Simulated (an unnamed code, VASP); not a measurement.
# TiTe2: VASP beside the unnamed code, part 2 of 2

Wanted: the spread between two codes on one cell, functional and k mesh. The cell is taken from a series of runs on this material, whose earlier steps may have relaxed, scaled, displaced or heated it; both programs get it as it stands.

VASP 6.6.1 and the unnamed code.

So far: Set-up; the unnamed code: zone-centre phonons, LDA.

**3. VASP: zone-centre phonons, LDA**

Level of this step: LDA, no spin polarisation; plane waves and PAW (Ti_sv, Te) (VASP).

The same cell, functional (in two slightly different forms), mesh and smearing now go to VASP, with its own data sets.

Lines of VASP's logs that name or quote its potential files are left out.

The input, INCAR:

```
SYSTEM = TiTe2
PREC = Accurate
ENCUT = 500
EDIFF = 1E-08
NELM = 120
ISMEAR = 1
SIGMA = 0.2
LREAL = .FALSE.
ALGO = Normal
GGA = PW92
NBANDS = 18
LASPH = .TRUE.
LORBIT = 11
LWAVE = .FALSE.
LCHARG = .FALSE.
ISIF = 2
IBRION = 8
GGA_COMPAT = .FALSE.
NELMDL = -8
KPAR = 2
```

The input, POSCAR:

```
TiTe2
1.0
    3.6095116100      0.0000000000      0.0000000000
   -1.8047558050      3.1259287495      0.0000000000
    0.0000000000      0.0000000000     31.0000000000
Ti Te
1 2
Direct
    0.3333333333      0.6666666667      0.3225806452
    0.6666666666      0.3333333334      0.3800517037
    0.6666666666      0.3333333334      0.2651095866
```

The input, KPOINTS:

```
Automatic mesh
0
Gamma
18 18 1
0 0 0
```

Potentials, in the order of the species: Ti_sv and Te (LDA family, release 64).

Started as:

```console
$ mpirun -np 2 vasp_std
```

Numbers of over 12 decimals in the logs are rounded to 6 here.

Log:

```text
[banner, memory and clock lines left out]
running    2 mpi-ranks, on    1 nodes
 distrk:  each k-point on    1 cores,    2 groups
 distr:  one band on    1 cores,    1 groups

 POSCAR found type information on POSCAR TiTe
 POSCAR found :  2 types and       3 ions
|                                                                             |
|               ----> ADVICE to this user running VASP <----                  |
|                                                                             |
|     You enforced a specific xc type in the INCAR file but a different       |
|     [... a line on the potential file left out ...]
|     I HOPE YOU KNOW WHAT YOU ARE DOING!                                     |
|                                                                             |

 LDA part: xc-table for (Slater(with rela. corr.)+PW92), standard interpolation
 POSCAR, INCAR and KPOINTS ok, starting setup
 FFT: planning ... GRIDC
 FFT: planning ... GRID_SOFT
 FFT: planning ... GRID
 WAVECAR not read
 entering main loop
       N       E                     dE             d eps       ncg     rms          rms(c)
DAV:   1     0.151298101876E+03    0.15130E+03   -0.10101E+04  1636   0.949E+02
DAV:   2     0.124300167751E+00   -0.15117E+03   -0.14856E+03  1774   0.224E+02
DAV:   3    -0.185206131905E+02   -0.18645E+02   -0.18501E+02  2462   0.718E+01
DAV:   4    -0.196235580917E+02   -0.11029E+01   -0.10979E+01  1806   0.170E+01
DAV:   5    -0.197320970010E+02   -0.10854E+00   -0.10845E+00  2068   0.421E+00
DAV:   6    -0.197331100933E+02   -0.10131E-02   -0.10130E-02  1828   0.521E-01
DAV:   7    -0.197331461871E+02   -0.36094E-04   -0.36092E-04  2054   0.845E-02
DAV:   8    -0.197331464416E+02   -0.25448E-06   -0.25450E-06  1818   0.832E-03    0.124E+01
DAV:   9    -0.198800833863E+02   -0.14694E+00   -0.32079E+01  1578   0.378E+01    0.144E+01
DAV:  10    -0.182953110200E+02    0.15848E+01   -0.37708E+01  1744   0.367E+01    0.640E+00
DAV:  11    -0.178076805751E+02    0.48763E+00   -0.14613E+00  1562   0.883E+00    0.260E+00
DAV:  12    -0.177245740382E+02    0.83107E-01   -0.70762E-01  1916   0.551E+00    0.117E+00
DAV:  13    -0.177206788723E+02    0.38952E-02   -0.68262E-02  1504   0.233E+00    0.534E-01
DAV:  14    -0.177198234556E+02    0.85542E-03   -0.11447E-02  1470   0.866E-01    0.161E-01
[...]
DAV:  25    -0.177204846977E+02   -0.32121E-05   -0.15520E-07  1486   0.146E-03    0.845E-04
DAV:  26    -0.177204858357E+02   -0.11380E-05   -0.17543E-08  1226   0.697E-04    0.553E-04
DAV:  27    -0.177204869155E+02   -0.10798E-05   -0.17434E-08  1164   0.437E-04    0.138E-04
DAV:  28    -0.177204871370E+02   -0.22149E-06   -0.10447E-09  1248   0.265E-04    0.127E-04
DAV:  29    -0.177204872996E+02   -0.16256E-06   -0.99817E-10  1126   0.237E-04    0.111E-04
DAV:  30    -0.177204873315E+02   -0.31916E-07    0.56752E-10   876   0.862E-05    0.707E-05
DAV:  31    -0.177204873443E+02   -0.12808E-07    0.67943E-10   822   0.688E-05    0.184E-05
DAV:  32    -0.177204873478E+02   -0.35593E-08    0.77309E-10   752   0.315E-05
   1 F= -.17720487E+02 E0= -.17722111E+02  d E =0.487005E-02
 Linear response reoptimize wavefunctions to high precision
DAV:   1    -0.177204873508E+02   -0.29308E-08    0.80633E-10   940   0.184E-05
DAV:   2    -0.177204873507E+02    0.45475E-10    0.80638E-10   764   0.747E-06
 Linear response DOF=           4
 Linear response progress:
  Degree of freedom:   1/  4
       N       E                     dE             d eps       ncg     rms          rms(c)
RMM:   1    -0.708539057386E+00   -0.70854E+00    0.12211E+01  5968   0.123E+02
RMM:   2    -0.674314486122E+00    0.34225E-01   -0.36259E-01  9761   0.469E+00    0.202E-01
RMM:   3    -0.671806685167E+00    0.25078E-02   -0.21377E-02 11200   0.965E-01    0.103E-01
RMM:   4    -0.672255617909E+00   -0.44893E-03   -0.15108E-02 12654   0.462E-01    0.371E-02
RMM:   5    -0.673698704807E+00   -0.14431E-02   -0.90859E-04 12624   0.152E-01    0.159E-02
RMM:   6    -0.674172906592E+00   -0.47420E-03   -0.26269E-04 12491   0.717E-02    0.134E-02
RMM:   7    -0.674176685303E+00   -0.37787E-05   -0.42947E-05 12350   0.349E-02    0.236E-03
RMM:   8    -0.674116402945E+00    0.60282E-04   -0.19649E-05 14068   0.159E-02    0.139E-03
RMM:   9    -0.674149289900E+00   -0.32887E-04   -0.12055E-05 14069   0.738E-03    0.401E-04
RMM:  10    -0.674155893354E+00   -0.66035E-05   -0.92379E-06 14532   0.380E-03    0.257E-04
RMM:  11    -0.674167198442E+00   -0.11305E-04   -0.24916E-06 13304   0.237E-03    0.899E-05
RMM:  12    -0.674165070799E+00    0.21276E-05   -0.26862E-06 14338   0.134E-03    0.296E-05
RMM:  13    -0.674164752809E+00    0.31799E-06   -0.20962E-06 14621   0.873E-04    0.387E-05
RMM:  14    -0.674165728140E+00   -0.97533E-06   -0.19851E-06 13787   0.591E-04    0.197E-05
[...]
RMM:  20    -0.674166809904E+00   -0.40770E-07   -0.90177E-07 11681   0.165E-04    0.888E-06
RMM:  21    -0.674166863843E+00   -0.53939E-07   -0.76995E-07 11603   0.147E-04    0.988E-06
RMM:  22    -0.674166875671E+00   -0.11828E-07   -0.67737E-07  8749   0.130E-04    0.113E-05
RMM:  23    -0.674166892535E+00   -0.16864E-07   -0.68296E-07  7307   0.118E-04    0.124E-05
RMM:  24    -0.674166901661E+00   -0.91264E-08   -0.63817E-07  6017   0.107E-04    0.133E-05
RMM:  25    -0.674166908134E+00   -0.64725E-08   -0.53823E-07  5498   0.979E-05    0.143E-05
RMM:  26    -0.674166915462E+00   -0.73284E-08   -0.48533E-07  5315   0.900E-05    0.151E-05
RMM:  27    -0.674166919260E+00   -0.37978E-08   -0.44547E-07  5144   0.833E-05    0.159E-05
 first order change of Fermi-energy  -0.22810E-02
 force on displaced ion       1 direction 1 :  -2.812  -0.050   0.000
 Linear response progress:
  Degree of freedom:   2/  4
       N       E                     dE             d eps       ncg     rms          rms(c)
RMM:   1    -0.761430262535E+00   -0.76143E+00    0.22337E+01  1385   0.133E+02
RMM:   2    -0.713153885744E+00    0.48276E-01   -0.39743E-01  2098   0.433E+00    0.237E-01
RMM:   3    -0.710775177302E+00    0.23787E-02   -0.24886E-02  2346   0.923E-01    0.129E-01
RMM:   4    -0.710906479894E+00   -0.13130E-03   -0.16361E-02  2569   0.398E-01    0.556E-02
RMM:   5    -0.711880738558E+00   -0.97426E-03   -0.80520E-04  2740   0.127E-01    0.327E-02
RMM:   6    -0.712675022172E+00   -0.79428E-03   -0.24966E-04  2534   0.686E-02    0.680E-03
RMM:   7    -0.712676368395E+00   -0.13462E-05   -0.68250E-05  2870   0.291E-02    0.251E-03
RMM:   8    -0.712635668659E+00    0.40700E-04   -0.37693E-05  3068   0.165E-02    0.216E-03
RMM:   9    -0.712642714982E+00   -0.70463E-05   -0.24953E-05  2889   0.987E-03    0.125E-03
RMM:  10    -0.712677173842E+00   -0.34459E-04   -0.20339E-05  2794   0.697E-03    0.419E-04
RMM:  11    -0.712670334227E+00    0.68396E-05   -0.14353E-05  2989   0.484E-03    0.196E-04
RMM:  12    -0.712670082664E+00    0.25156E-06   -0.11812E-05  2745   0.398E-03    0.171E-04
RMM:  13    -0.712667861946E+00    0.22207E-05   -0.10479E-05  2778   0.325E-03    0.123E-04
RMM:  14    -0.712666802056E+00    0.10599E-05   -0.75941E-06  2906   0.272E-03    0.126E-04
[...]
RMM:  18    -0.712669851937E+00    0.55529E-06   -0.35461E-06  2775   0.145E-03    0.201E-04
RMM:  19    -0.712669919560E+00   -0.67623E-07   -0.24962E-06  2922   0.122E-03    0.228E-04
RMM:  20    -0.712669298633E+00    0.62093E-06   -0.23918E-06  2744   0.111E-03    0.238E-04
RMM:  21    -0.712669142077E+00    0.15656E-06   -0.20461E-06  2930   0.975E-04    0.262E-04
RMM:  22    -0.712669248649E+00   -0.10657E-06   -0.18059E-06  2864   0.871E-04    0.277E-04
RMM:  23    -0.712669256577E+00   -0.79278E-08   -0.15526E-06  2984   0.782E-04    0.296E-04
RMM:  24    -0.712669289969E+00   -0.33392E-07   -0.15214E-06  2762   0.707E-04    0.317E-04
RMM:  25    -0.712669305297E+00   -0.15329E-07   -0.13027E-06  2740   0.649E-04    0.325E-04
 first order change of Fermi-energy   0.33224E-03
 force on displaced ion       1 direction 3 :  -0.000   0.000 -10.075
 Linear response progress:
  Degree of freedom:   3/  4
       N       E                     dE             d eps       ncg     rms          rms(c)
RMM:   1    -0.420977072928E-01   -0.42098E-01    0.48241E-03 14220   0.109E+00
RMM:   2    -0.407827679623E-01    0.13149E-02   -0.36266E-03 12166   0.340E-01    0.854E-02
RMM:   3    -0.409739716722E-01   -0.19120E-03   -0.75622E-04 13681   0.129E-01    0.439E-02
RMM:   4    -0.410584760500E-01   -0.84504E-04   -0.15563E-04 14773   0.526E-02    0.300E-02
RMM:   5    -0.411905267466E-01   -0.13205E-03   -0.48947E-05 12769   0.339E-02    0.347E-03
RMM:   6    -0.411857450744E-01    0.47817E-05   -0.13302E-05 14280   0.168E-02    0.386E-03
RMM:   7    -0.411838648065E-01    0.18803E-05   -0.33598E-06 13942   0.888E-03    0.167E-03
RMM:   8    -0.411830928047E-01    0.77200E-06   -0.49635E-07 15555   0.440E-03    0.602E-04
RMM:   9    -0.411835732798E-01   -0.48048E-06   -0.17720E-06 15749   0.192E-03    0.270E-04
RMM:  10    -0.411835754644E-01   -0.21846E-08    0.90964E-07 16049   0.954E-04    0.128E-04
RMM:  11    -0.411836523611E-01   -0.76897E-07   -0.49174E-07 15723   0.500E-04    0.380E-05
RMM:  12    -0.411836111253E-01    0.41236E-07    0.39862E-07 16113   0.270E-04    0.183E-05
RMM:  13    -0.411836167102E-01   -0.55849E-08   -0.23067E-07 16014   0.144E-04    0.154E-05
RMM:  14    -0.411836249054E-01   -0.81952E-08    0.10995E-07 15610   0.816E-05    0.736E-06
RMM:  15    -0.411836160528E-01    0.88526E-08   -0.70290E-08 15698   0.456E-05    0.368E-06
 first order change of Fermi-energy   0.10942E-02
 force on displaced ion       2 direction 1 :  -1.656  -0.012  -0.000
 Linear response progress:
  Degree of freedom:   4/  4
       N       E                     dE             d eps       ncg     rms          rms(c)
RMM:   1    -0.875939302324E-01   -0.87594E-01    0.32209E-02  3090   0.133E+00
RMM:   2    -0.859975535759E-01    0.15964E-02   -0.52999E-03  2852   0.373E-01    0.128E-01
RMM:   3    -0.861519460610E-01   -0.15439E-03   -0.11040E-03  2545   0.239E-01    0.127E-01
RMM:   4    -0.860014590384E-01    0.15049E-03   -0.46060E-04  2529   0.178E-01    0.559E-02
RMM:   5    -0.860131510248E-01   -0.11692E-04   -0.16154E-04  2963   0.728E-02    0.355E-02
RMM:   6    -0.860406602417E-01   -0.27509E-04   -0.46980E-05  3081   0.412E-02    0.126E-02
RMM:   7    -0.860378554433E-01    0.28048E-05   -0.14370E-05  3234   0.211E-02    0.569E-03
RMM:   8    -0.860370007512E-01    0.85469E-06   -0.32990E-06  3307   0.106E-02    0.331E-03
RMM:   9    -0.860372921304E-01   -0.29138E-06   -0.21861E-06  3234   0.585E-03    0.105E-03
RMM:  10    -0.860381848829E-01   -0.89275E-06   -0.16367E-06  3374   0.243E-03    0.854E-04
RMM:  11    -0.860390774263E-01   -0.89254E-06    0.49379E-07  3114   0.156E-03    0.299E-04
RMM:  12    -0.860389889964E-01    0.88430E-07   -0.28073E-07  3376   0.743E-04    0.135E-04
RMM:  13    -0.860394462240E-01   -0.45723E-06   -0.41140E-07  2927   0.533E-04    0.929E-05
RMM:  14    -0.860397941529E-01   -0.34793E-06   -0.42607E-07  3044   0.355E-04    0.124E-04
RMM:  15    -0.860398987047E-01   -0.10455E-06   -0.37144E-07  3093   0.206E-04    0.490E-05
RMM:  16    -0.860399873918E-01   -0.88687E-07   -0.50206E-08  3255   0.131E-04    0.155E-05
RMM:  17    -0.860400115964E-01   -0.24205E-07   -0.92388E-08  3276   0.774E-05    0.206E-05
RMM:  18    -0.860400170452E-01   -0.54488E-08   -0.21061E-08  2986   0.603E-05    0.213E-05
 first order change of Fermi-energy   0.87234E+00
 force on displaced ion       2 direction 3 :  -0.000   0.000  -7.910
 Linear response finished
```

Hardware: 2 MPI ranks of Intel Xeon Platinum 8488C (Sapphire Rapids), shared host.

Parts of OUTCAR (step 3):

```text
ion  position               nearest neighbor table
   1  0.333  0.667  0.323-   2 2.74   2 2.74   2 2.74   3 2.74   3 2.74   3 2.74
   2  0.667  0.333  0.380-   1 2.74   1 2.74   1 2.74   3 3.56
   3  0.667  0.333  0.265-   1 2.74   1 2.74   1 2.74   2 3.56

  LATTYP: Found a hexagonal cell.
 ALAT       =     3.6095116100
 C/A-ratio  =     8.5884195286

 Subroutine GETGRP returns: Found 12 space group operations
 (whereof  6 operations were pure point group operations)

The static configuration has the point symmetry C_3v.
 The point group associated with its full space group is D_3h.

 Found     37 irreducible k-points:

   k-points           NKPTS =     37   k-points in BZ     NKDIM =     37   number of bands    NBANDS=     18

   dimension x,y,z NGX =    28 NGY =   28 NGZ =  240
   dimension x,y,z NGXF=    56 NGYF=   56 NGZF=  480

   ENCUT  =  500.0 eV  36.75 Ry    6.06 a.u.   6.58  6.58 56.52*2*pi/ulx,y,z

   NELECT =      24.0000    total number of electrons

 k-points in reciprocal lattice and weights: Automatic mesh
   0.00000000  0.00000000  0.00000000       0.003
   0.05555556  0.00000000  0.00000000       0.019
   0.11111111  0.00000000  0.00000000       0.019
   0.16666667  0.00000000  0.00000000       0.019
   0.22222222  0.00000000  0.00000000       0.019
   0.27777778  0.00000000  0.00000000       0.019
   0.33333333  0.00000000  0.00000000       0.019
   0.38888889  0.00000000  0.00000000       0.019
   0.44444444  0.00000000  0.00000000       0.019
[...]
0.33333333  0.27777778  0.00000000       0.037
   0.33333333  0.33333333  0.00000000       0.006

 average (electrostatic) potential at core
       1 -83.6024       2 -97.1764       3 -97.1764

  Total        0.0342990      0.0342990      0.1112069      0.0000000      0.0000000      0.0000000
  in kB        0.1571098      0.1571098      0.5093932      0.0000000      0.0000000      0.0000000
  external PRESSURE =       0.2745376 kB  Pullay stress =       0.0000000 kB

  energy-cutoff  :      500.00
  volume of cell :      349.78
      direct lattice vectors                 reciprocal lattice vectors
     3.609511610  0.000000000  0.000000000     0.277045791  0.159952462  0.000000000
    -1.804755805  3.125928749  0.000000000     0.000000000  0.319904924  0.000000000
     0.000000000  0.000000000 31.000000000     0.000000000  0.000000000  0.032258065

 POSITION                                       TOTAL-FORCE (eV/Angst)
 -----------------------------------------------------------------------------------
     -0.00000      2.08395     10.00000         0.000000      0.000000      0.000000
      1.80476      1.04198     11.78160        -0.000000     -0.000000      0.034519
      1.80476      1.04198      8.21840        -0.000000     -0.000000     -0.034519
 -----------------------------------------------------------------------------------
    total drift:                                0.000001     -0.000000     -0.000037

 Eigenvectors and eigenvalues of the dynamical matrix
 ----------------------------------------------------

   1 f  =    7.815433 THz    49.105815 2PiTHz  260.694791 cm-1    32.322020 meV
             X         Y         Z           dx          dy          dz
     -0.000000  2.083952 10.000000    -0.000000    0.000000    0.917569
      1.804756  1.041976 11.781603    -0.000000    0.000000   -0.281129
      1.804756  1.041976  8.218397     0.000000   -0.000000   -0.281129

   2 f  =    4.543633 THz    28.548489 2PiTHz  151.559290 cm-1    18.790949 meV
             X         Y         Z           dx          dy          dz
     -0.000000  2.083952 10.000000    -0.000000    0.000000    0.000000
      1.804756  1.041976 11.781603    -0.000000   -0.000000   -0.707107
      1.804756  1.041976  8.218397     0.000000   -0.000000    0.707107

   3 f  =    4.125969 THz    25.924225 2PiTHz  137.627497 cm-1    17.063627 meV
             X         Y         Z           dx          dy          dz
     -0.000000  2.083952 10.000000    -0.918178   -0.000040   -0.000000
      1.804756  1.041976 11.781603     0.280134    0.000012   -0.000000
      1.804756  1.041976  8.218397     0.280134    0.000012   -0.000000

   4 f  =    4.125969 THz    25.924225 2PiTHz  137.627497 cm-1    17.063627 meV
             X         Y         Z           dx          dy          dz
     -0.000000  2.083952 10.000000    -0.000040    0.918178    0.000000
      1.804756  1.041976 11.781603     0.000012   -0.280134    0.000000
      1.804756  1.041976  8.218397     0.000012   -0.280134   -0.000000

   5 f  =    1.916199 THz    12.039833 2PiTHz   63.917519 cm-1     7.924759 meV
             X         Y         Z           dx          dy          dz
     -0.000000  2.083952 10.000000     0.000000   -0.000000   -0.000000
      1.804756  1.041976 11.781603    -0.707107   -0.000031   -0.000000
      1.804756  1.041976  8.218397     0.707107    0.000031   -0.000000

   6 f  =    1.916199 THz    12.039833 2PiTHz   63.917519 cm-1     7.924759 meV
             X         Y         Z           dx          dy          dz
     -0.000000  2.083952 10.000000     0.000000    0.000000   -0.000000
      1.804756  1.041976 11.781603     0.000031   -0.707107   -0.000000
      1.804756  1.041976  8.218397    -0.000031    0.707107   -0.000000

   7 f/i=    0.000957 THz     0.006010 2PiTHz    0.031906 cm-1     0.003956 meV
             X         Y         Z           dx          dy          dz
     -0.000000  2.083952 10.000000    -0.000000   -0.000000    0.397577
      1.804756  1.041976 11.781603    -0.000000   -0.000000    0.648819
      1.804756  1.041976  8.218397    -0.000000   -0.000000    0.648819

   8 f/i=    0.005823 THz     0.036585 2PiTHz    0.194226 cm-1     0.024081 meV
             X         Y         Z           dx          dy          dz
     -0.000000  2.083952 10.000000    -0.240622    0.314724   -0.000000
      1.804756  1.041976 11.781603    -0.394336    0.515776   -0.000000
      1.804756  1.041976  8.218397    -0.394336    0.515776   -0.000000

   9 f/i=    0.005823 THz     0.036585 2PiTHz    0.194226 cm-1     0.024081 meV
             X         Y         Z           dx          dy          dz
     -0.000000  2.083952 10.000000    -0.314724   -0.240622   -0.000000
      1.804756  1.041976 11.781603    -0.515776   -0.394336   -0.000000
      1.804756  1.041976  8.218397    -0.515776   -0.394336   -0.000000

 ELASTIC MODULI CONTR FROM IONIC RELAXATION (kBar)
 Direction    XX          YY          ZZ          XY          YZ          ZX
 --------------------------------------------------------------------------------
 XX        -102.6183     18.0482   -114.8302      0.0000     -0.0000      0.0000
 YY          18.0482   -102.6183   -114.8302      0.0000     -0.0000     -0.0000
 ZZ        -114.8302   -114.8302   -311.8350      0.0000     -0.0000     -0.0000
 XY           0.0000      0.0000      0.0000    -60.3333      0.0000     -0.0000
 YZ          -0.0000     -0.0000     -0.0000      0.0000    -51.4183      0.0000
 ZX           0.0000     -0.0000     -0.0000     -0.0000      0.0000    -32.8615
 --------------------------------------------------------------------------------
```

**4. Side by side**

Known differences besides the potentials themselves: the unnamed code cuts the interaction across the vacuum, VASP repeats the sheet without a dipole correction; the data sets hold 44 valence electrons in the unnamed code (on its PAW soft_1 files) and 24 in VASP; the cutoff is 420 eV in the unnamed code and 500 eV in VASP; VASP's log shows a relativistic correction to its local exchange, the unnamed code's none. Total energies have different zeros and are not compared.

Compared:

| quantity | unnamed code | VASP | difference |
| --- | --- | --- | --- |
| optical mode 1 to 2 (cm⁻¹) | 63.9 | 63.9 | +0.02 % |
| optical mode 3 to 4 (cm⁻¹) | 115.6 | 137.6 | -16.02 % |
| optical mode 5 (cm⁻¹) | 151.1 | 151.6 | -0.28 % |
| optical mode 6 (cm⁻¹) | 261.0 | 260.7 | +0.13 % |

Modes are paired by rising frequency, not by their patterns, so a pair may set unlike modes beside each other; they are those without the splitting of longitudinal modes. Where the cell holds vacuum, a pressure given here is an average over it and none of the material.

**5. Outcome**

```json
{
  "r.m.s. difference of the optical zone-centre modes, each program's sorted by frequency (zone-centre phonons, LDA)": "13 cm⁻¹",
  "difference in optical mode 3 to 4 (zone-centre phonons, LDA)": "-16.0 %"
}
```

What this shows: The r.m.s. difference of the optical zone-centre modes, each program's sorted by frequency is 13 cm⁻¹ (zone-centre phonons, LDA). The data sets hold unlike numbers of valence electrons (44 in the unnamed code and 24 in VASP), so part of the differences may come from the potentials. Among the rows given in per cent, the largest difference of the zone-centre phonons, LDA pair is in optical mode 3 to 4, -16.0 %. What causes the difference of the zone-centre phonons, LDA pair stays open here. Such differences can come from data sets, numerical settings and the points named under the comparisons, not from the functional's error against experiment.

[Lines on the potential files, build, host, timing and source positions are cut from VASP's logs without a mark.]

[Logs are printed without paths, hosts, clocks, repeated set-up lines and the standing remarks that a program may print on its own settings, such as how far it seeks lower states.]

[Hosts, paths, dates, database ids (printed as entryN), source tags and the programs' standing remarks are cut or masked in the printed files.]

[VASP runs that did not converge can be left out without a line of their own.]
